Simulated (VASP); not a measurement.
Input:

```
PbTe
1.0
    0.00000     3.22064     3.22064
    3.22064     0.00000     3.22064
    3.22064     3.22064     0.00000
Te Pb
1 1
Direct
  0.50000   0.50000   0.50000
  0.00000   0.00000   0.00000
```

The numbers are results of PBEsol GGA, VASP's PBE PAW potentials (set 64) (plane waves; VASP), not measurements. Run with 480 eV cut-off, 8×8×8 Γ-centred mesh, Gaussian smearing of 0.050 eV, potentials Te Pb_d.

Unless said otherwise, spin-orbit coupling is left out, though it shifts the bands of the heavy elements here.

Each row applies one change to this cell, which was relaxed at other settings and keeps the small stress of the first row; at a fixed cut-off the stress holds a Pulay part, so it need not integrate to ΔE exactly. Stress is in GPa, positive when the cell is compressed; gaps are those on the k-mesh, and 0.00 means metallic.

```tsv
change	ΔE (meV/atom)	σxx	σyy	σzz	largest shear component, with its sign (GPa)	gap (eV)
none	0.0	0.03	0.03	0.03	0.00	0.65
shear strain γ_xy = +0.5 %	0.0	0.03	0.03	0.03	-0.07	0.62
shear strain γ_xy = -0.5 %	0.0	0.03	0.03	0.03	0.07	0.62
shear strain γ_xy = +1.0 %	0.2	0.03	0.03	0.03	-0.15	0.60
shear strain γ_xy = -1.0 %	0.2	0.03	0.03	0.03	0.15	0.60
shear strain γ_xy = +1.5 %	0.3	0.04	0.04	0.03	-0.22	0.57
shear strain γ_xy = -1.5 %	0.3	0.04	0.04	0.03	0.22	0.57
shear strain γ_xy = +2.0 %	0.6	0.04	0.04	0.03	-0.30	0.55
shear strain γ_xy = -2.0 %	0.6	0.04	0.04	0.03	0.30	0.55
shear strain γ_xy = +2.5 %	1.0	0.04	0.04	0.03	-0.37	0.52
shear strain γ_xy = -2.5 %	1.0	0.04	0.04	0.03	0.37	0.52
shear strain γ_xy = +3.0 %	1.4	0.04	0.04	0.03	-0.45	0.49
shear strain γ_xy = -3.0 %	1.4	0.04	0.04	0.02	0.45	0.49
```

Failed runs are left out, and for metals the shear rows, which the mesh's noise covers.

The compound is PbTe in the rock salt structure.
